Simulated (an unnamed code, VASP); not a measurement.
# Cross-check of Cu2C (graphene on Cu(111)) between VASP and the unnamed code, part 2 of 2

One calculation is typed for both programs; each brings its own data sets. How far apart do they land? Of the first pair: The structure shown is the start of the unnamed-code relaxation below; VASP solves that cell, so the two are compared at the walk's first step.

VASP 6.6.1 and the unnamed code.

So far: Set-up; the unnamed code: relaxation, PBE with D3(BJ).

## (3) VASP: single point, PBE with D3(BJ), start cell, pair 1

Level of this step: PBE with D3(BJ); plane waves and PAW (Cu, C) (VASP).

The same cell, functional, mesh and smearing now go to VASP, with its own data sets.

Lines of VASP's logs that name or quote its potential files are left out.

Input file INCAR:

```
SYSTEM = Cu2C
PREC = Accurate
ENCUT = 520
EDIFF = 1E-06
NELM = 120
ISMEAR = -1
SIGMA = 0.1
LREAL = Auto
ALGO = Normal
GGA = PE
IVDW = 12
NBANDS = 248
LASPH = .TRUE.
LORBIT = 11
LWAVE = .FALSE.
LCHARG = .FALSE.
ISIF = 2
GGA_COMPAT = .FALSE.
KPAR = 4
```

Input file POSCAR:

```
Cu2C
1.0
    8.8948900000      0.0000000000      0.0000000000
    1.3684500000      4.7404300000      0.0000000000
    0.0000000000      0.0000000000     24.5460000000
Cu C
32 16
Direct
    0.6686937193      0.6653826763      0.3053287705
    0.7485070540      0.8768402866      0.3901083680
    0.8355410932      0.5817193799      0.4766805182
    0.6659083447      0.6697493687      0.5612116027
    0.4164259167      0.5408581078      0.3060091257
    0.4988212046      0.7496366363      0.3906909476
    0.5831908641      0.4595574663      0.4761020125
    0.4176598921      0.5435793799      0.5622504685
    0.6679013105      0.1652170795      0.3054998778
    0.7490255068      0.3744386058      0.3912613053
    0.8326801885      0.0825030641      0.4762690459
    0.6659273979      0.1652592697      0.5620386214
    0.1653356624      0.4171562495      0.3062209729
    0.2509034079      0.6246057847      0.3906909476
    0.3319383389      0.3369103647      0.4765705207
    0.1658882798      0.4170718690      0.5628982319
    0.4165983648      0.0429707854      0.3056709851
    0.4999702723      0.2475935727      0.3909109427
    0.5829042346      0.9595753972      0.4768882914
    0.4176160988      0.0422746460      0.5624093539
    0.9154063474      0.2943192917      0.3057606127
    0.9995137451      0.5010304972      0.3910209403
    0.0841061961      0.2115419909      0.4774382791
    0.9155743384      0.2886236059      0.5618389962
    0.1665646604      0.9185031738      0.3056791331
    0.2478305291      0.1243558074      0.3913916728
    0.3333395952      0.8349453531      0.4764605231
    0.1663806220      0.9170687047      0.5622097287
    0.9168532726      0.7919112823      0.3052798827
    0.0003770242      0.0002531416      0.3915098183
    0.0846174552      0.7087120789      0.4763912654
    0.9158083022      0.7925652314      0.5620793612
    0.9996059006      0.0000843805      0.6941986474
    0.1676001457      0.9157186162      0.6949482604
    0.0002558930      0.5012414486      0.6940112442
    0.1666204170      0.4182321013      0.6940601320
    0.2496876067      0.1250730419      0.6938890247
    0.4167485684      0.0434559734      0.6941008718
    0.2508204437      0.6222220347      0.6944390125
    0.4144888332      0.5440223777      0.6946182677
    0.5002244368      0.2483529975      0.6949686303
    0.6694839622      0.1627489489      0.6949482604
    0.5017248663      0.7507124881      0.6939582824
    0.6676997432      0.6662897670      0.6942108694
    0.7484333526      0.3761684067      0.6947690051
    0.9158039020      0.2927582519      0.6939908743
    0.7508867514      0.8751104858      0.6943819767
    0.9162725939      0.7934934173      0.6947608572
```

Input file KPOINTS:

```
Automatic mesh
0
Gamma
2 4 1
0 0 0
```

The projector-augmented-wave data sets are Cu and C (PBE family, release 64).

Launch:

```console
$ mpirun -np 8 vasp_std
```

Numbers of over 12 decimals in the logs are rounded to 6 here.

The log of the run:

```text
[banner, memory and clock lines left out]
running    8 mpi-ranks, on    1 nodes
[...]
|                                                                             |
|           W    W    AA    RRRRR   N    N  II  N    N   GGGG   !!!           |
|           W    W   A  A   R    R  NN   N  II  NN   N  G    G  !!!           |
|           W    W  A    A  R    R  N N  N  II  N N  N  G       !!!           |
|           W WW W  AAAAAA  RRRRR   N  N N  II  N  N N  G  GGG   !            |
|           WW  WW  A    A  R   R   N   NN  II  N   NN  G    G                |
|           W    W  A    A  R    R  N    N  II  N    N   GGGG   !!!           |
|                                                                             |
|     For optimal performance we recommend to set                             |
|       NCORE = 2 up to number-of-cores-per-socket                            |
|     NCORE specifies how many cores store one orbital (NPAR=cpu/NCORE).      |
|     This setting can greatly improve the performance of VASP for DFT.       |
[...]
|                                                                             |
|        The reciprocal lattice is base centered orthorhombic,                |
|        whereas your k-lattice is simple monoclinic.                         |
|                                                                             |
|     Results are often still useful ...                                      |
|                                                                             |

 POSCAR, INCAR and KPOINTS ok, starting setup
[...]
entering main loop
       N       E                     dE             d eps       ncg     rms          rms(c)
DAV:   1     0.473208518282E+04    0.47321E+04   -0.17574E+05  2976   0.219E+03
DAV:   2     0.862937617031E+03   -0.38691E+04   -0.36944E+04  2976   0.529E+02
DAV:   3    -0.101024093731E+03   -0.96396E+03   -0.84599E+03  3496   0.277E+02
DAV:   4    -0.288327009077E+03   -0.18730E+03   -0.17341E+03  4744   0.128E+02
[...]
DAV:  33    -0.258766508844E+03   -0.60689E-05   -0.58464E-07  1784   0.699E-03    0.128E-03
DAV:  34    -0.258766513683E+03   -0.48395E-05   -0.54119E-07  1816   0.510E-03    0.139E-03
DAV:  35    -0.258766513895E+03   -0.21172E-06   -0.14930E-07  1784   0.372E-03
   1 F= -.27657626E+03 E0= -.27639765E+03  d E =-.357216E+00
```

Parts of OUTCAR (step 3):

```text
 Edisp (eV)  -17.80975

  Total       9.44521    11.32644    -1.34090     1.46536    -0.06677     0.47802
  in kB      14.62121    17.53335    -2.07571     2.26838    -0.10337     0.73998
  external pressure =       10.03 kB  Pullay stress =        0.00 kB

 POSITION                                       TOTAL-FORCE (eV/Angst)
 -----------------------------------------------------------------------------------
      6.85850      3.15420      7.49460        -0.203070      0.048672     -0.041371
      7.85780      4.15660      9.57560         0.057116     -0.137502      0.287361
      8.22810      2.75760     11.70060        -0.136809      0.084936     -0.154818
      6.83970      3.17490     13.77550         0.046105     -0.193049      0.077322
      4.44420      2.56390      7.51130         0.058197      0.044293     -0.116493
      5.46280      3.55360      9.58990         0.065870      0.005751      0.151875
      5.81630      2.17850     11.68640         0.015988     -0.015848     -0.028929
      4.45890      2.57680     13.80100        -0.100345     -0.044202     -0.026093
      6.16700      0.78320      7.49880        -0.091734      0.081475     -0.081938
      7.17490      1.77500      9.60390         0.056222      0.074128      0.089466
      7.51950      0.39110     11.69050         0.079718      0.002287     -0.065766
      6.14950      0.78340     13.79580         0.072261      0.153854      0.001269
      2.04150      1.97750      7.51650         0.080037      0.017125     -0.099072
      3.08650      2.96090      9.58990        -0.117581     -0.029613      0.173494
[...]
-----------------------------------------------------------------------------------
    total drift:                                0.011586     -0.071281      0.017198

  FREE ENERGIE OF THE ION-ELECTRON SYSTEM (eV)
  ---------------------------------------------------
  free  energy   TOTEN  =      -276.5762613473 eV

  energy  without entropy=     -276.2190451305  energy(sigma->0) =     -276.39765324

[... 1 further part left out ...]
```

Dispersion corrections of this kind ignore metallic screening and tend to overbind metals.

## (4) Differences

Known differences besides the potentials themselves: the data sets hold 672 valence electrons in the unnamed code (on its default PAW (the set named soft_2) files) and 416 in VASP; the cutoff is 420 eV in the unnamed code and 520 eV in VASP (PREC = Accurate, projectors in real space). Total energies have different zeros and are not compared.

Forces on 10 of the 48 atoms, those with the largest forces and the largest differences (eV/Å; atoms numbered as in POSCAR):

```csv
atom,"unnamed code x, y, z","VASP x, y, z"
Cu5,"0.057, 0.042, -0.099","0.058, 0.044, -0.116"
Cu16,"0.059, 0.017, -0.045","0.058, 0.020, -0.027"
C36,"-0.376, -0.589, -0.028","-0.380, -0.599, -0.030"
C38,"-0.085, -0.449, 0.020","-0.084, -0.466, 0.017"
C39,"-0.305, 0.959, 0.086","-0.312, 0.955, 0.082"
C40,"1.635, -0.805, -0.065","1.650, -0.807, -0.062"
C41,"0.525, 0.598, -0.131","0.527, 0.609, -0.124"
C42,"-1.447, 1.215, -0.063","-1.446, 1.217, -0.065"
C43,"-0.880, -0.057, 0.130","-0.884, -0.060, 0.130"
C45,"0.996, -0.602, -0.104","0.995, -0.602, -0.104"
```

The forces differ by 6.4 meV/Å r.m.s., which is 2.0 % of the r.m.s. force of 0.315 eV/Å (both taken over all components). Where the cell holds vacuum, a pressure given here is an average over it and none of the material.

## (5) the unnamed code: relaxation, PBE with D3(BJ)

This run makes the geometry at which the two programs are then compared.

The structure compared here is the end of the unnamed-code relaxation.

This is the run of step 2 again, met here at its other cell.

## (6) VASP: single point, PBE with D3(BJ), relaxed atoms in a fixed cell, pair 2

The same cell, functional, mesh and smearing now go to VASP, with its own data sets.

INCAR is that of step 3.

Input file POSCAR:

```
Cu2C
1.0
    8.8948900000      0.0000000000      0.0000000000
    1.3684500000      4.7404300000      0.0000000000
    0.0000000000      0.0000000000     24.5460000000
Cu C
32 16
Direct
    0.6686900000      0.6653800000      0.3053300000
    0.7485100000      0.8768300000      0.3901100000
    0.8349300000      0.5833500000      0.4754500000
    0.6687800000      0.6657400000      0.5608900000
    0.4164300000      0.5408600000      0.3060100000
    0.4988200000      0.7496400000      0.3906900000
    0.5848400000      0.4577800000      0.4756300000
    0.4187900000      0.5407300000      0.5610700000
    0.6679000000      0.1652200000      0.3055000000
    0.7490300000      0.3744300000      0.3912600000
    0.8349500000      0.0826400000      0.4756500000
    0.6687300000      0.1657400000      0.5609600000
    0.1653300000      0.4171600000      0.3062200000
    0.2509000000      0.6246000000      0.3906900000
    0.3351400000      0.3326900000      0.4756600000
    0.1688600000      0.4158400000      0.5612100000
    0.4166000000      0.0429700000      0.3056700000
    0.4999700000      0.2475900000      0.3909100000
    0.5851700000      0.9574400000      0.4754600000
    0.4188500000      0.0407400000      0.5609900000
    0.9154100000      0.2943100000      0.3057600000
    0.9995100000      0.5010300000      0.3910200000
    0.0848500000      0.2083600000      0.4760800000
    0.9186300000      0.2909500000      0.5610900000
    0.1665600000      0.9185100000      0.3056800000
    0.2478300000      0.1243500000      0.3913900000
    0.3351200000      0.8327700000      0.4757500000
    0.1688100000      0.9157900000      0.5612200000
    0.9168500000      0.7919200000      0.3052800000
    0.0003800000      0.0002600000      0.3915100000
    0.0854500000      0.7077100000      0.4757600000
    0.9187800000      0.7907500000      0.5609800000
    0.0010700000      0.0004400000      0.6920900000
    0.1674700000      0.9173200000      0.6920800000
    0.0010600000      0.5004300000      0.6921000000
    0.1674800000      0.4173300000      0.6920700000
    0.2510700000      0.1253700000      0.6921100000
    0.4174700000      0.0423000000      0.6920800000
    0.2510700000      0.6253800000      0.6921000000
    0.4175000000      0.5422900000      0.6920800000
    0.5010800000      0.2503300000      0.6921100000
    0.6674600000      0.1673300000      0.6920700000
    0.5010600000      0.7503300000      0.6921100000
    0.6674700000      0.6673300000      0.6920700000
    0.7510800000      0.3753000000      0.6921000000
    0.9174700000      0.2924300000      0.6920600000
    0.7510800000      0.8752900000      0.6921000000
    0.9174800000      0.7924200000      0.6920700000
```

KPOINTS is that of step 3.

Launch:

```console
$ mpirun -np 8 vasp_std
```

The log of the run:

```text
[banner, memory and clock lines left out]
running    8 mpi-ranks, on    1 nodes
[...]
[... a notice as in an earlier step ...]

 LDA part: xc-table for (Slater+PW92), standard interpolation
 [... a notice as in an earlier step ...]

 POSCAR, INCAR and KPOINTS ok, starting setup
[...]
entering main loop
       N       E                     dE             d eps       ncg     rms          rms(c)
DAV:   1     0.474007632447E+04    0.47401E+04   -0.17579E+05  2976   0.219E+03
DAV:   2     0.867755992023E+03   -0.38723E+04   -0.36960E+04  2976   0.530E+02
DAV:   3    -0.101886099102E+03   -0.96964E+03   -0.84935E+03  3480   0.278E+02
DAV:   4    -0.288886494082E+03   -0.18700E+03   -0.17392E+03  4688   0.127E+02
[...]
DAV:  33    -0.258796526862E+03   -0.44028E-05   -0.45373E-07  1824   0.571E-03    0.119E-03
DAV:  34    -0.258796530629E+03   -0.37664E-05   -0.35351E-07  1808   0.394E-03    0.847E-04
DAV:  35    -0.258796531424E+03   -0.79568E-06   -0.13392E-07  1728   0.314E-03
   1 F= -.27669009E+03 E0= -.27651344E+03  d E =-.353307E+00
```

Parts of OUTCAR (step 6):

```text
 Edisp (eV)  -17.89356

  Total       9.99538    11.71894     0.94925     1.23837     0.01627     0.23377
  in kB      15.47288    18.14094     1.46944     1.91700     0.02519     0.36187
  external pressure =       11.69 kB  Pullay stress =        0.00 kB

 POSITION                                       TOTAL-FORCE (eV/Angst)
 -----------------------------------------------------------------------------------
      6.85846      3.15419      7.49463        -0.203773      0.048862     -0.044890
      7.85781      4.15655      9.57564         0.086063     -0.123843      0.161139
      8.22490      2.76533     11.67040         0.001351      0.001074      0.005402
      6.85976      3.15589     13.76761         0.000169      0.004061      0.015524
      4.44424      2.56391      7.51132         0.057132      0.044146     -0.117792
      5.46279      3.55362      9.58988         0.065147     -0.017524      0.059286
      5.82854      2.17007     11.67481         0.000377      0.001463      0.005148
      4.46505      2.56329     13.77202         0.001016      0.002539      0.013956
      6.16699      0.78321      7.49880        -0.091554      0.081638     -0.083935
      7.17493      1.77496      9.60387         0.051117      0.061040     -0.007416
      7.53988      0.39175     11.67530        -0.000634      0.001577      0.003871
      6.17509      0.78568     13.76932        -0.000688      0.000042      0.014317
      2.04145      1.97752      7.51648         0.078923      0.017954     -0.102909
      3.08646      2.96087      9.58988        -0.115560     -0.039208      0.108582
[...]
-----------------------------------------------------------------------------------
    total drift:                                0.056575     -0.088839      0.001809

  FREE ENERGIE OF THE ION-ELECTRON SYSTEM (eV)
  ---------------------------------------------------
  free  energy   TOTEN  =      -276.6900936093 eV

  energy  without entropy=     -276.3367864074  energy(sigma->0) =     -276.51344001

[... 1 part as in an earlier step ...]
```

## (7) Side by side

What differs besides the data sets and the points named for the pairs above, as far as they apply: the data sets hold 672 valence electrons in the unnamed code (on its default PAW (the set named soft_2) files) and 416 in VASP. Total energies have different zeros and are not compared.

Forces on 10 of the 48 atoms, those with the largest forces and the largest differences (eV/Å; atoms numbered as in POSCAR):

```csv
atom,"unnamed code x, y, z","VASP x, y, z"
Cu1,"-0.202, 0.047, -0.030","-0.204, 0.049, -0.045"
Cu2,"0.087, -0.126, 0.164","0.086, -0.124, 0.161"
Cu4,"0.001, 0.002, -0.002","0.000, 0.004, 0.016"
Cu5,"0.058, 0.042, -0.101","0.057, 0.044, -0.118"
Cu9,"-0.090, 0.079, -0.069","-0.092, 0.082, -0.084"
Cu14,"-0.113, -0.041, 0.110","-0.116, -0.039, 0.109"
Cu16,"0.000, 0.000, -0.004","-0.001, 0.002, 0.013"
Cu21,"0.074, -0.132, -0.019","0.073, -0.131, -0.035"
Cu24,"0.000, -0.002, -0.004","-0.002, 0.001, 0.014"
Cu26,"0.165, 0.049, 0.003","0.163, 0.051, 0.003"
```

The forces differ by 6.2 meV/Å r.m.s., which is 13.5 % of the r.m.s. force of 0.046 eV/Å (both taken over all components). Where the cell holds vacuum, a pressure given here is an average over it and none of the material.

## (8) Results

* r.m.s. force difference (single point, PBE with D3(BJ), start cell, pair 1): 2.0 % of the r.m.s. force
* r.m.s. force difference (single point, PBE with D3(BJ), relaxed atoms in a fixed cell, pair 2): 6.2 meV/Å

**Reading.** The r.m.s. force difference is 2.0 % of the r.m.s. force (single point, PBE with D3(BJ), start cell, pair 1), within the 3 % picked in this series as the mark of a large difference. The data sets hold unlike numbers of valence electrons (672 in the unnamed code and 416 in VASP), so part of the differences may come from the potentials. How closely two codes agree says nothing of how well the functional describes the real material.

[Lines on the potential files, build, host, timing and source positions are cut from VASP's logs without a mark.]

[Logs are printed without paths, hosts, clocks, repeated set-up lines and the standing remarks that a program may print on its own settings, such as how far it seeks lower states.]

[Hosts, paths, dates, database ids (printed as entryN), source tags and the programs' standing remarks are cut or masked in the printed files.]

[VASP runs that did not converge can be left out without a line of their own.]
